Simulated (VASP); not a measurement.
Computed with optB88-vdW, VASP's PBE PAW potentials (set 64) (plane waves; VASP 6.6.1).

Input for VASP

INCAR:
```
EDIFF = 1E-7   # SCF stop (eV)
PARAM1 = 0.1833333333
ISMEAR = 1
LCHARG = .FALSE.
PREC = Accurate
LWAVE = .FALSE.
PARAM2 = 0.22
SYSTEM = TaC
ALGO = Normal   # blocked Davidson
LMAXMIX = 6   # l cut-off of mixed one-centre charges
LASPH = .TRUE.   # aspherical one-centre terms
ISIF = 2   # forces and stress, cell fixed
SIGMA = 0.1   # width (eV)
AGGAC = 0.0
LUSE_VDW = .TRUE.
LREAL = .FALSE.   # projection in real space or not
ENCUT = 520   # plane-wave cut-off (eV)
GGA = BO
NELM = 100   # most electronic steps
```

POSCAR:
```
TaC
3.2018820
  0.0000000000   0.7071067534   0.7071067534
  0.7071067534   0.0000000000   0.7071067534
  0.7071067534   0.7071067534   0.0000000000
Ta C
1 1
Direct
  0.0000000000   0.0000000000   0.0000000000
  0.5000000000   0.5000000000   0.5000000000
```

File KPOINTS:
```
Automatic mesh
0
Gamma
14 14 14
0 0 0
```

POTCAR, in this order: Ta_pv C (PBE.64 set). Program: vasp_std.

What VASP printed:

File OUTCAR:
```
 ion  position               nearest neighbor table
   1  0.000  0.000  0.000-   2 2.26   2 2.26   2 2.26   2 2.26   2 2.26   2 2.26
   2  0.500  0.500  0.500-   1 2.26   1 2.26   1 2.26   1 2.26   1 2.26   1 2.26
  LATTYP: Found a face centered cubic cell.
 ALAT       =     4.5281447714
 Subroutine PRICEL returns:
 Original cell was already a primitive cell.
 Subroutine GETGRP returns: Found 48 space group operations
The static configuration has the point symmetry O_h .
The dynamic configuration has the point symmetry O_h .
 Subroutine INISYM returns: Found 48 space group operations
 Subroutine IBZKPT returns following result:
 Found    104 irreducible k-points:

 Following reciprocal coordinates:
            Coordinates               Weight
  0.000000  0.000000  0.000000      1.000000
  0.071429  0.000000  0.000000      8.000000
  0.142857  0.000000  0.000000      8.000000
  0.214286  0.000000  0.000000      8.000000
  0.285714  0.000000  0.000000      8.000000
  0.357143  0.000000  0.000000      8.000000
  0.428571  0.000000  0.000000      8.000000
  0.500000  0.000000  0.000000      4.000000
  0.071429  0.071429  0.000000      6.000000
  0.142857  0.071429  0.000000     24.000000
  0.214286  0.071429  0.000000     24.000000
  0.285714  0.071429  0.000000     24.000000
  0.357143  0.071429  0.000000     24.000000
  0.428571  0.071429  0.000000     24.000000
  0.500000  0.071429  0.000000     24.000000
 -0.428571  0.071429  0.000000     24.000000
 -0.357143  0.071429  0.000000     24.000000
 -0.285714  0.071429  0.000000     24.000000
 -0.214286  0.071429  0.000000     24.000000
 -0.142857  0.071429  0.000000     24.000000
 -0.071429  0.071429  0.000000     12.000000
  0.142857  0.142857  0.000000      6.000000
  0.214286  0.142857  0.000000     24.000000
  0.285714  0.142857  0.000000     24.000000
...
```

OSZICAR:
```
       N       E                     dE             d eps       ncg     rms          rms(c)
DAV:   1     0.825278882323E+02    0.82528E+02   -0.83610E+03  2288   0.133E+03
DAV:   2    -0.184171121199E+02   -0.10095E+03   -0.96933E+02  2631   0.316E+02
DAV:   3    -0.219318616544E+02   -0.35147E+01   -0.34563E+01  2917   0.527E+01
DAV:   4    -0.219863081944E+02   -0.54447E-01   -0.54187E-01  2685   0.622E+00
DAV:   5    -0.219873289995E+02   -0.10208E-02   -0.10197E-02  3012   0.678E-01    0.226E+01
DAV:   6    -0.183421619658E+02    0.36452E+01   -0.19521E+01  2508   0.332E+01    0.814E+00
DAV:   7    -0.182655894001E+02    0.76573E-01   -0.47244E-01  2585   0.583E+00    0.533E+00
DAV:   8    -0.182461540635E+02    0.19435E-01   -0.83051E-02  2489   0.283E+00    0.534E-01
DAV:   9    -0.182444354730E+02    0.17186E-02   -0.14532E-02  2601   0.774E-01    0.237E-01
DAV:  10    -0.182442382487E+02    0.19722E-03   -0.21777E-03  2613   0.408E-01    0.334E-02
DAV:  11    -0.182442216183E+02    0.16630E-04   -0.86303E-05  2718   0.952E-02    0.179E-02
DAV:  12    -0.182442198803E+02    0.17379E-05   -0.13590E-05  2732   0.387E-02    0.754E-03
DAV:  13    -0.182442196156E+02    0.26471E-06   -0.42962E-07  2535   0.839E-03    0.161E-03
DAV:  14    -0.182442196779E+02   -0.62239E-07   -0.88166E-08  1383   0.246E-03
   1 F= -.18244220E+02 E0= -.18244068E+02  d E =-.454655E-03
```

OUTCAR:
```
------------------------ aborting loop because EDIFF is reached ----------------------------------------
  FORCE on cell =-STRESS in cart. coord.  units (eV):
  Direction    XX          YY          ZZ          XY          YZ          ZX
  --------------------------------------------------------------------------------------
  Total       -1.2988535     -1.2988535     -1.2988535      0.0000000      0.0000000     -0.0000000
  in kB      -89.6540330    -89.6540330    -89.6540330      0.0000000      0.0000000     -0.0000000
  external PRESSURE =     -89.6540330 kB  Pullay stress =       0.0000000 kB
  volume of cell :       23.21
      direct lattice vectors                 reciprocal lattice vectors
     0.000000000  2.264072386  2.264072386    -0.220840996  0.220840996  0.220840996
     2.264072386  0.000000000  2.264072386     0.220840996 -0.220840996  0.220840996
     2.264072386  2.264072386  0.000000000     0.220840996  0.220840996 -0.220840996
  FREE ENERGIE OF THE ION-ELECTRON SYSTEM (eV)
  ---------------------------------------------------
  free  energy   TOTEN  =       -18.2442196779 eV

  energy  without entropy=      -18.2437650231  energy(sigma->0) =      -18.24406813
```
(Selected blocks of OUTCAR.)

### OUTCAR
```
 val. band max:        7.8737571316   @ k =  -0.2143   0.1429   0.0000

 cond. band min:       7.9175142542   @ k =   0.1429   0.0714   0.0000


 Fermi energy:         7.8985052395

 k-point     1 :       0.0000    0.0000    0.0000
  band No.  band energies     occupation
      1     -27.4762      2.00000
      2     -27.4762      2.00000
      3     -27.4762      2.00000
      4      -6.5780      2.00000
      5       6.5680      2.00000
      6       6.5680      2.00000
      7       6.5680      2.00000
      8       7.3418      2.00000
      9       7.3418      2.00000
     10       7.3418      2.00000
     11       8.4105     -0.00000

 k-point     2 :       0.0714    0.0000    0.0000
  band No.  band energies     occupation
      1     -27.5066      2.00000
      2     -27.4794      2.00000
      3     -27.4794      2.00000
      4      -6.4448      2.00000
      5       5.8562      2.00000
      6       6.2048      2.00000
      7       6.2048      2.00000
      8       7.0086      2.00000
      9       7.0086      2.00000
     10       7.7563      2.06186
     11       9.3726     -0.00000

 k-point     3 :       0.1429    0.0000    0.0000
  band No.  band energies     occupation
      1     -27.5909      2.00000
      2     -27.4882      2.00000
      3     -27.4882      2.00000
      4      -6.0578      2.00000
      5       4.6847      2.00000
      6       5.2214      2.00000
      7       5.2214      2.00000
      8       7.2876      2.00000
      9       7.2876      2.00000
     10       8.1881     -0.00033
     11      10.8556      0.00000

 k-point     4 :       0.2143    0.0000    0.0000
  band No.  band energies     occupation
      1     -27.7103      2.00000
      2     -27.5009      2.00000
      3     -27.5009      2.00000
      4      -5.4526      2.00000
      5       3.4247      2.00000
      6       4.3093      2.00000
      7       4.3093      2.00000
      8       7.8504      1.71885
      9       7.8504      1.71885
...
```

Unless said otherwise, spin-orbit coupling is left out, though it shifts the bands of the heavy elements here.

The compound is TaC in the rock salt structure. This cell is one point of a volume scan, at 1.03 of the reference volume. The electron count is odd and the run is not spin-polarised, which forces a metal.
